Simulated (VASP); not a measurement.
Computed with Hartree-Fock, VASP's PBE PAW potentials (set 64) (plane waves; VASP).

The input files of a VASP run:

**KPOINTS_OPT**
```
named points and PBE's band edges
8
Reciprocal
  0.000000   0.000000   0.000000 1 ! GAMMA
  0.500000   0.000000   0.500000 1 ! X
  0.500000   0.500000   0.500000 1 ! L
  0.500000   0.250000   0.750000 1 ! W
  0.375000   0.375000   0.750000 1 ! K
  0.625000   0.250000   0.625000 1 ! U
  0.026790   0.026790   0.053570 1 ! near an edge
  0.035710   0.000000   0.035710 1 ! near an edge
```

### INCAR
```
SYSTEM = NaCl
PREC = Accurate
ENCUT = 520
EDIFF = 1E-6
NELM = 60
ALGO = Normal
LREAL = .FALSE.
LASPH = .TRUE.
ISMEAR = 0
SIGMA = 0.05
GGA = PE
AEXX = 1.0
ALDAC = 0.0
AGGAC = 0.0
HFRCUT = -1
LHFCALC = .TRUE.
PRECFOCK = Fast
ISYM = 3
LWAVE = .FALSE.
LCHARG = .FALSE.
ISIF = 2
```

**KPOINTS**
```
Automatic mesh
0
G
 6 6 6
0 0 0
```

File POSCAR:
```
NaCl
1
    0.0000000000     2.8444657341     2.8444657341
    2.8444657341     0.0000000000     2.8444657341
    2.8444657341     2.8444657341     0.0000000000
Na Cl
1 1
Direct
  0.0000000000   0.0000000000   0.0000000000
  0.5000000000   0.5000000000   0.5000000000
```

POTCAR, in this order: Na_pv Cl (PBE.64 set). Program: vasp_std. Read from the step before: WAVECAR.

The resulting files:

OUTCAR:
```
 ion  position               nearest neighbor table
   1  0.000  0.000  0.000-
   2  0.500  0.500  0.500-
  LATTYP: Found a face centered cubic cell.
 ALAT       =     5.6889314682
 Subroutine PRICEL returns:
 Original cell was already a primitive cell.
 Subroutine GETGRP returns: Found 48 space group operations
The static configuration has the point symmetry O_h .
The dynamic configuration has the point symmetry O_h .
 Subroutine INISYM returns: Found 48 space group operations
 Subroutine IBZKPT returns following result:
 Found     16 irreducible k-points:

 Following reciprocal coordinates:
            Coordinates               Weight
  0.000000  0.000000  0.000000      1.000000
  0.166667  0.000000  0.000000      8.000000
  0.333333  0.000000  0.000000      8.000000
  0.500000  0.000000  0.000000      4.000000
  0.166667  0.166667  0.000000      6.000000
  0.333333  0.166667  0.000000     24.000000
  0.500000  0.166667  0.000000     24.000000
 -0.333333  0.166667  0.000000     24.000000
 -0.166667  0.166667  0.000000     12.000000
  0.333333  0.333333  0.000000      6.000000
  0.500000  0.333333  0.000000     24.000000
 -0.333333  0.333333  0.000000     12.000000
  0.500000  0.500000  0.000000      3.000000
  0.500000  0.333333  0.166667     24.000000
 -0.333333  0.333333  0.166667     24.000000
 -0.333333  0.500000  0.166667     12.000000
 Subroutine IBZKPT_HF returns following result:
   k-points           NKPTS =     16   k-points in BZ     NKDIM =    216   number of bands    NBANDS=     11
   number of dos      NEDOS =    301   number of ions     NIONS =      2
   total plane-waves  NPLWV =  27000
   dimension x,y,z NGX =    30 NGY =   30 NGZ =   30
   dimension x,y,z NGXF=    60 NGYF=   60 NGZF=   60
   ions per type =               1   1
   PREC   = accura    normal or accurate (medium, high low for compatibility)
   ISTART =      1    job   : 0-new  1-cont  2-samecut
   ICHARG =      0    charge: 1-file 2-atom 10-const
   ISPIN  =      1    spin polarized calculation?
   LNONCOLLINEAR =      F non collinear calculations
   LSORBIT =      F    spin-orbit coupling
   INIWAV =      1    electr: 0-lowe 1-rand  2-diag
   ENCUT  =  520.0 eV  38.22 Ry    6.18 a.u.   7.48  7.48  7.48*2*pi/ulx,y,z
   NELM   =     60;   NELMIN=  2; NELMDL=  0     # of ELM steps
   EDIFF  = 0.1E-05   stopping-criterion for ELM
   LREAL  =      F    real-space projection
   NLSPLINE    = F    spline interpolate recip. space projectors
   LMAXMIX     =    2 max onsite mixed and CHGCAR
   VOSKOWN=      0    Vosko Wilk Nusair interpolation
   EDIFFG = 0.1E-04   stopping-criterion for IOM
   NSW    =      0    number of steps for IOM
   NBLOCK =      1;   KBLOCK =      1    inner block; outer block
   IBRION =     -1    ionic relax: 0-MD 1-quasi-New 2-CG
   NFREE  =      0    steps in history (QN), initial steepest desc. (CG)
   ISIF   =      2    stress and relaxation
   ISYM   =      3    0-nonsym 1-usesym 2-fastsym
   TEIN   =    0.0    initial temperature
   TEBEG  =    0.0;   TEEND  =   0.0 temperature during run
   SMASS  =  -3.00    Nose mass-parameter (am)
   PSTRESS=    0.0 pullay stress
   NELECT =      14.0000    total number of electrons
   EFERMI =   0.00;   METHOD = LEGACY
   ISMEAR =     0;   SIGMA  =   0.05  broadening in eV -4-tet -1-fermi 0-gaus
   IALGO  =     38    algorithm
   LDIAG  =      T    sub-space diagonalisation (order eigenvalues)
   IMIX   =      1    mixing-type and parameters
     AMIX     =   0.40;   BMIX     =  1.00
     AMIX_MAG =   1.60;   BMIX_MAG =  1.00
     AMIN     =   0.10
   GGA     = PE    functional components
   VOSKOWN =     0    Vosko Wilk Nusair interpolation
...
```

File OSZICAR:
```
       N       E                     dE             d eps       ncg     rms          rms(c)
DAV:   1    -0.122909332565E+02   -0.12291E+02   -0.14577E+00   352   0.126E+01    0.149E+00
DAV:   2    -0.123558609454E+02   -0.64928E-01   -0.15385E-01   358   0.442E+00    0.139E+00
DAV:   3    -0.123548372139E+02    0.10237E-02   -0.11985E-02   396   0.151E+00    0.909E-01
DAV:   4    -0.123526093165E+02    0.22279E-02   -0.25701E-03   397   0.882E-01    0.470E-01
DAV:   5    -0.123517902909E+02    0.81903E-03   -0.75487E-04   397   0.486E-01    0.224E-01
DAV:   6    -0.123514918212E+02    0.29847E-03   -0.22092E-04   394   0.225E-01    0.108E-01
DAV:   7    -0.123513996053E+02    0.92216E-04   -0.10165E-04   364   0.105E-01    0.545E-02
DAV:   8    -0.123513795672E+02    0.20038E-04   -0.49115E-05   388   0.531E-02    0.298E-02
DAV:   9    -0.123513753806E+02    0.41866E-05   -0.16114E-05   372   0.288E-02    0.181E-02
DAV:  10    -0.123513730418E+02    0.23388E-05   -0.34266E-06   376   0.152E-02    0.116E-02
DAV:  11    -0.123513716963E+02    0.13455E-05   -0.10986E-06   215   0.887E-03    0.751E-03
DAV:  12    -0.123513712965E+02    0.39978E-06   -0.94655E-07   200   0.743E-03
   1 F= -.12351371E+02 E0= -.12351371E+02  d E =-.106908E-25
       N       E                     dE             ncg
```

### OUTCAR
```
------------------------ aborting loop because EDIFF is reached ----------------------------------------
  FORCE on cell =-STRESS in cart. coord.  units (eV):
  Direction    XX          YY          ZZ          XY          YZ          ZX
  --------------------------------------------------------------------------------------
  Total        0.3542014      0.3542014      0.3542014      0.0000000     -0.0000000      0.0000000
  in kB       12.3290268     12.3290268     12.3290268      0.0000000     -0.0000000      0.0000000
  external PRESSURE =      12.3290268 kB  Pullay stress =       0.0000000 kB
  volume of cell :       46.03
      direct lattice vectors                 reciprocal lattice vectors
     0.000000000  2.844465734  2.844465734    -0.175779934  0.175779934  0.175779934
     2.844465734  0.000000000  2.844465734     0.175779934 -0.175779934  0.175779934
     2.844465734  2.844465734  0.000000000     0.175779934  0.175779934 -0.175779934
  FREE ENERGIE OF THE ION-ELECTRON SYSTEM (eV)
  ---------------------------------------------------
  free  energy   TOTEN  =       -12.3513712965 eV

  energy  without entropy=      -12.3513712965  energy(sigma->0) =      -12.35137130

  exchange ACFDT corr.  =         0.00000000  see jH, gK, PRB 81, 115126
```
(Selected blocks of OUTCAR.)

OUTCAR:
```
 val. band max:       -5.3100738391   @ k =   0.0000   0.0000   0.0000

 cond. band min:       8.2677917119   @ k =   0.0000   0.0000   0.0000


 Fermi energy:        -4.9496725831

 k-point     1 :       0.0000    0.0000    0.0000
  band No.  band energies     occupation
      1     -34.4744      2.00000
      2     -34.4744      2.00000
      3     -34.4744      2.00000
      4     -22.6682      2.00000
      5      -5.3101      2.00000
      6      -5.3101      2.00000
      7      -5.3101      2.00000
      8       8.2678      0.00000
      9      14.7907      0.00000
     10      14.7907      0.00000
     11      14.7907      0.00000

 k-point     2 :       0.1667    0.0000    0.0000
  band No.  band energies     occupation
      1     -34.4797      2.00000
      2     -34.4745      2.00000
      3     -34.4745      2.00000
      4     -22.5704      2.00000
      5      -5.9785      2.00000
      6      -5.3971      2.00000
      7      -5.3971      2.00000
      8       9.1357      0.00000
      9      13.8156      0.00000
     10      15.1347      0.00000
     11      15.1347      0.00000

 k-point     3 :       0.3333    0.0000    0.0000
  band No.  band energies     occupation
      1     -34.4903      2.00000
      2     -34.4747      2.00000
      3     -34.4747      2.00000
      4     -22.3667      2.00000
      5      -7.1270      2.00000
      6      -5.5648      2.00000
      7      -5.5648      2.00000
      8      10.2717      0.00000
      9      13.7619      0.00000
     10      14.9970      0.00000
     11      14.9970      0.00000

 k-point     4 :       0.5000    0.0000    0.0000
  band No.  band energies     occupation
      1     -34.4955      2.00000
      2     -34.4748      2.00000
      3     -34.4748      2.00000
      4     -22.2600      2.00000
      5      -7.6364      2.00000
      6      -5.6453      2.00000
      7      -5.6453      2.00000
      8      10.4062      0.00000
      9      14.6242      0.00000
...
```

The compound is NaCl in the rock salt structure. It was relaxed first.
